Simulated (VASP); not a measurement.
Calculation: PBE GGA with D3 dispersion (zero damping), VASP's PBE PAW potentials (set 64) (plane waves; VASP).

VASP ran on this input.

File KPOINTS:
```
k-points along high-symmetry lines
10
Line-mode
Reciprocal
  0.000000   0.000000   0.000000 ! GAMMA
  0.500000  -0.000000   0.000000 ! M

  0.500000  -0.000000   0.000000 ! M
  0.333333   0.333333   0.000000 ! K

  0.333333   0.333333   0.000000 ! K
  0.000000   0.000000   0.000000 ! GAMMA

  0.000000   0.000000   0.000000 ! GAMMA
  0.000000   0.000000   0.500000 ! A

  0.000000   0.000000   0.500000 ! A
  0.500000  -0.000000   0.500000 ! L

  0.500000  -0.000000   0.500000 ! L
  0.333333   0.333333   0.500000 ! H

  0.333333   0.333333   0.500000 ! H
  0.000000   0.000000   0.500000 ! A

  0.500000  -0.000000   0.500000 ! L
  0.500000  -0.000000   0.000000 ! M

  0.333333   0.333333   0.500000 ! H
  0.333333   0.333333   0.000000 ! K
```

**POSCAR**
```
PbI2
1
    2.2980954550    -3.9804182512    -0.0000000000
    2.2980954550     3.9804182512    -0.0000000000
   -0.0000000000     0.0000000000     7.0217703086
Pb I
1 2
Direct
  0.0000000000   0.0000000000   0.0000000000
  0.3333330000   0.6666670000   0.2681109628
  0.6666670000   0.3333330000   0.7318890372
```

### INCAR
```
SYSTEM  =  PbI2
PREC  =  Accurate; ENCUT  =  520; LREAL  =  .FALSE.
LASPH  =  .TRUE.; ICHARG  =  11
EDIFF  =  1E-7; NELM  =  100; ALGO  =  Normal
LMAXMIX  =  4
ISMEAR  =  0; SIGMA  =  0.05
GGA  =  PE; IVDW  =  11
LWAVE  =  .FALSE.; LCHARG  =  .FALSE.; LORBIT  =  11
```

POTCAR, in this order: Pb_d I (PBE.64 set). Program: vasp_std. Read from the step before: CHGCAR.

Output of the run:

File OSZICAR:
```
       N       E                     dE             d eps       ncg     rms          rms(c)
DAV:   1     0.232070473390E+03    0.23207E+03   -0.11959E+04  3240   0.137E+03
DAV:   2     0.137253543367E+02   -0.21835E+03   -0.21338E+03  3732   0.325E+02
DAV:   3    -0.738040647537E+01   -0.21106E+02   -0.20506E+02  4290   0.109E+02
DAV:   4    -0.815078059094E+01   -0.77037E+00   -0.76910E+00  4140   0.246E+01
DAV:   5    -0.816862300106E+01   -0.17842E-01   -0.17840E-01  4192   0.337E+00
DAV:   6    -0.816900108145E+01   -0.37808E-03   -0.37808E-03  4346   0.489E-01
DAV:   7    -0.816900755394E+01   -0.64725E-05   -0.64725E-05  4168   0.618E-02
DAV:   8    -0.816900764571E+01   -0.91774E-07   -0.91799E-07  4268   0.810E-03
   1 F= -.88191728E+01 E0= -.88191728E+01  d E =-.411016E-12
```

OUTCAR:
```
 val. band max:        2.4457051225   @ k =   0.0000   0.0000   0.5000

 cond. band min:       4.6614576742   @ k =   0.0000   0.0000   0.5000



 k-point     1 :       0.0000    0.0000    0.0000
  band No.  band energies     occupation
      1     -13.7014      2.00000
      2     -13.7014      2.00000
      3     -13.6905      2.00000
      4     -13.6837      2.00000
      5     -13.6837      2.00000
      6      -9.6326      2.00000
      7      -8.9370      2.00000
      8      -4.4658      2.00000
      9       1.2889      2.00000
     10       1.4938      2.00000
     11       1.4938      2.00000
     12       1.5593      2.00000
     13       1.5593      2.00000
     14       1.7666      2.00000
     15       4.9313      0.00000
     16       5.7702      0.00000
     17       5.7702      0.00000
     18       8.8134      0.00000

 k-point     2 :       0.0556    0.0000    0.0000
  band No.  band energies     occupation
      1     -13.7023      2.00000
      2     -13.7010      2.00000
      3     -13.6901      2.00000
      4     -13.6840      2.00000
      5     -13.6836      2.00000
      6      -9.6193      2.00000
      7      -8.9310      2.00000
      8      -4.4730      2.00000
      9       1.0066      2.00000
     10       1.3842      2.00000
     11       1.4151      2.00000
     12       1.6393      2.00000
     13       1.7498      2.00000
     14       1.8422      2.00000
     15       5.0072      0.00000
     16       5.6928      0.00000
     17       5.7902      0.00000
     18       8.9646      0.00000

 k-point     3 :       0.1111    0.0000    0.0000
  band No.  band energies     occupation
      1     -13.7050      2.00000
      2     -13.6999      2.00000
      3     -13.6892      2.00000
      4     -13.6847      2.00000
      5     -13.6833      2.00000
      6      -9.5800      2.00000
      7      -8.9139      2.00000
      8      -4.4955      2.00000
      9       0.6471      2.00000
     10       1.1825      2.00000
...
```

The density is held fixed in this step, so its total energy and stress have no physical meaning. Unless said otherwise, spin-orbit coupling is left out, though it shifts the bands of the heavy elements here.

The compound is PbI2 in the 1T layered structure. It was relaxed first.
